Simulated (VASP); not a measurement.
Here is the system:

```
CELL_PARAMETERS angstrom
     10.12538     0.00000     0.00000
      0.00000    10.12538     0.00000
      0.00000     0.00000    10.12538
ATOMIC_POSITIONS crystal
  Hf 0.49869 0.99809 0.99896
  Hf 0.74914 0.24720 0.99873
  Hf 0.74897 0.99926 0.24751
  Hf 0.00142 0.00137 0.00233
  Hf 0.25047 0.24810 0.00024
  Hf 0.49899 0.49559 0.00077
  Hf 0.74893 0.74939 0.00222
  Hf 0.25218 0.00026 0.24939
  Hf 0.49134 0.25824 0.25886
  Hf 0.74818 0.49768 0.24982
  Hf 0.50030 0.99910 0.49693
  Hf 0.75069 0.24968 0.49809
  Hf 0.75082 0.00197 0.75093
  Hf 0.99858 0.49701 0.99802
  Hf 0.24877 0.74814 0.99836
  Hf 0.00217 0.25028 0.25167
  Hf 0.25174 0.49633 0.25547
  Hf 0.49798 0.74527 0.25250
  Hf 0.99952 0.99833 0.49781
  Hf 0.25378 0.25577 0.49700
  Hf 0.49835 0.49791 0.49933
  Hf 0.75131 0.75056 0.50027
  Hf 0.24866 0.00027 0.74935
  Hf 0.49894 0.25235 0.74638
  Hf 0.75048 0.50103 0.75017
  Hf 0.00006 0.75017 0.24598
  Hf 0.99806 0.50065 0.49980
  Hf 0.25033 0.75058 0.50023
  Hf 0.00178 0.24704 0.74856
  Hf 0.25162 0.49809 0.75003
  Hf 0.50281 0.74978 0.74925
  Hf 0.00026 0.75128 0.75218
  O  0.64101 0.09918 0.09550
  O  0.86974 0.36301 0.35518
  O  0.87193 0.38572 0.10633
  O  0.13180 0.63832 0.35380
  O  0.87228 0.11272 0.39170
  O  0.13305 0.35959 0.64231
  O  0.12969 0.11722 0.11135
  O  0.37150 0.38515 0.11072
  O  0.63216 0.63585 0.35994
  O  0.61892 0.60932 0.11197
  O  0.87324 0.86284 0.35887
  O  0.87527 0.88454 0.10813
  O  0.12824 0.13532 0.36162
  O  0.37357 0.11625 0.39168
  O  0.63063 0.36703 0.64211
  O  0.62803 0.38641 0.39256
  O  0.87449 0.63518 0.64334
  O  0.87504 0.61456 0.39280
  O  0.12979 0.85908 0.64133
  O  0.62228 0.11969 0.60271
  O  0.87111 0.36327 0.85551
  O  0.87661 0.38423 0.60697
  O  0.13202 0.63536 0.85131
  O  0.87416 0.11255 0.89114
  O  0.12539 0.36983 0.14133
  O  0.11212 0.62583 0.09936
  O  0.37469 0.86867 0.35603
  O  0.37275 0.88371 0.10620
  O  0.62766 0.13593 0.35024
  O  0.11834 0.38393 0.39070
  O  0.37169 0.63614 0.64461
  O  0.38136 0.62533 0.39539
  O  0.62738 0.86831 0.64284
  O  0.62829 0.88594 0.39352
  O  0.86737 0.13772 0.64222
  O  0.11817 0.10890 0.61521
  O  0.37108 0.36037 0.86215
  O  0.37993 0.38678 0.61748
  O  0.63002 0.63755 0.86082
  O  0.62724 0.61760 0.61046
  O  0.87187 0.86483 0.85928
  O  0.87469 0.88560 0.61016
  O  0.12694 0.13465 0.86335
  O  0.37181 0.11114 0.89179
  O  0.62707 0.35678 0.14034
  O  0.62578 0.38700 0.89011
  O  0.86314 0.63781 0.14604
  O  0.87533 0.61550 0.89301
  O  0.12819 0.86945 0.14144
  O  0.12815 0.88625 0.39063
  O  0.36627 0.13840 0.64309
  O  0.13064 0.60910 0.60309
  O  0.37162 0.86170 0.85584
  O  0.37368 0.88789 0.60658
  O  0.62825 0.13870 0.85191
  O  0.12474 0.38329 0.89000
  O  0.36222 0.63750 0.14564
  O  0.37567 0.61155 0.89418
  O  0.62935 0.85660 0.14476
  O  0.62773 0.88617 0.89190
  O  0.87862 0.13472 0.14123
  O  0.12462 0.88405 0.89121
  O  0.37931 0.13447 0.14052
  N  0.37010 0.37245 0.36780
```
Cell charge -1.

Calculation: PBE GGA, VASP's PBE PAW potentials (set 64) (plane waves; VASP). Numerical set-up: PREC = Normal, LREAL = Auto, ISYM = 0, NELECT = 512.0, EDIFF = 1E-5, 400 eV cut-off, 1×1×1 Γ-centred mesh, Gaussian smearing of 0.050 eV, potentials Hf O N.

The cell is charged, with a uniform compensating background. The supercell is sampled at Γ alone, which is coarse: total energies, pressure and levels can be off, energies of defects by several tenths of an eV.

The ions are relaxed. Predict the relaxed structure.

```
CELL_PARAMETERS angstrom
     10.12538     0.00000     0.00000
      0.00000    10.12538     0.00000
      0.00000     0.00000    10.12538
ATOMIC_POSITIONS crystal
  Hf 0.50120 0.99886 0.99996
  Hf 0.75131 0.24828 0.00079
  Hf 0.74860 0.00221 0.25013
  Hf 0.00047 0.00084 0.00100
  Hf 0.25080 0.25131 0.99912
  Hf 0.49998 0.49992 0.99993
  Hf 0.75061 0.75065 0.00234
  Hf 0.25151 0.00188 0.25006
  Hf 0.49395 0.25555 0.25384
  Hf 0.74878 0.49910 0.24960
  Hf 0.49995 0.00009 0.49995
  Hf 0.74884 0.25023 0.49802
  Hf 0.75050 0.99878 0.74806
  Hf 0.99937 0.50188 0.00003
  Hf 0.24820 0.75109 0.99951
  Hf 0.00206 0.25157 0.25007
  Hf 0.25540 0.49460 0.25420
  Hf 0.49782 0.74896 0.24971
  Hf 0.00054 0.00026 0.49824
  Hf 0.25529 0.25557 0.49962
  Hf 0.49453 0.49534 0.49939
  Hf 0.74857 0.74887 0.49707
  Hf 0.24982 0.00157 0.74831
  Hf 0.50041 0.24993 0.75314
  Hf 0.74883 0.49908 0.74876
  Hf 0.00290 0.74864 0.25059
  Hf 0.99996 0.49990 0.49998
  Hf 0.25011 0.74959 0.50063
  Hf 0.99993 0.24956 0.74763
  Hf 0.24952 0.50000 0.75294
  Hf 0.50021 0.74866 0.74886
  Hf 0.99820 0.75045 0.74807
  O  0.63129 0.11769 0.09996
  O  0.87419 0.37363 0.35056
  O  0.87442 0.37701 0.10116
  O  0.12821 0.62239 0.35317
  O  0.87150 0.12265 0.39747
  O  0.12602 0.37515 0.64783
  O  0.12677 0.12640 0.10124
  O  0.37496 0.37547 0.10440
  O  0.63024 0.63165 0.34989
  O  0.62432 0.62264 0.10132
  O  0.87498 0.87400 0.34991
  O  0.87438 0.87751 0.10129
  O  0.12000 0.12032 0.35032
  O  0.36916 0.11834 0.39834
  O  0.62539 0.37119 0.64749
  O  0.63162 0.38301 0.39840
  O  0.87473 0.62367 0.64733
  O  0.87785 0.62476 0.39752
  O  0.12587 0.87375 0.64772
  O  0.62761 0.12209 0.60218
  O  0.87472 0.37357 0.85084
  O  0.87536 0.37380 0.60133
  O  0.12352 0.62753 0.85193
  O  0.87621 0.12420 0.89634
  O  0.12555 0.37689 0.14715
  O  0.11923 0.63073 0.10053
  O  0.37506 0.87497 0.35118
  O  0.37479 0.87510 0.10146
  O  0.62255 0.12996 0.35245
  O  0.11844 0.36943 0.39839
  O  0.37275 0.62543 0.64796
  O  0.38094 0.63140 0.39848
  O  0.62559 0.87255 0.64712
  O  0.62697 0.88006 0.39752
  O  0.87665 0.12349 0.64690
  O  0.12663 0.12324 0.60104
  O  0.37460 0.37367 0.85701
  O  0.37506 0.37594 0.61401
  O  0.62140 0.62121 0.85160
  O  0.62543 0.62339 0.60132
  O  0.87405 0.87348 0.85228
  O  0.87548 0.87369 0.60121
  O  0.12744 0.12885 0.85145
  O  0.37571 0.12406 0.89789
  O  0.62515 0.37179 0.14755
  O  0.62456 0.37286 0.89821
  O  0.87262 0.62771 0.14807
  O  0.87189 0.62359 0.89694
  O  0.12479 0.87710 0.14775
  O  0.12447 0.87193 0.39776
  O  0.37754 0.12604 0.64769
  O  0.12455 0.62439 0.60267
  O  0.37408 0.87360 0.85068
  O  0.37520 0.87564 0.60178
  O  0.62594 0.12310 0.85176
  O  0.12579 0.37822 0.89795
  O  0.37283 0.62502 0.14734
  O  0.37238 0.62329 0.89834
  O  0.62577 0.87188 0.14805
  O  0.62410 0.87230 0.89686
  O  0.87672 0.12682 0.14760
  O  0.12515 0.87831 0.89687
  O  0.37713 0.12571 0.14702
  N  0.37468 0.37477 0.36304
```
Cell charge -1.

How much energy does the relaxation gain?

The energy (σ→0) changes by -4.0 meV/atom, in 82 ionic steps.

The cell is a supercell with a defect, built from HfO2 (fluorite, the high-temperature cubic form, which is unstable at 0 K; the monoclinic form is the stable one): N_O, charge -1. The host doesn't stay fluorite: in the relaxed structure the oxygen columns are shifted alternately up and down along z, as in tetragonal HfO2, while the cell is held cubic. The starting structure already has part of these shifts, so the energy gained covers only the rest of the host's distortion, together with the relaxation around the defect. The run is not spin-polarised, so no state with unpaired spins was tried.
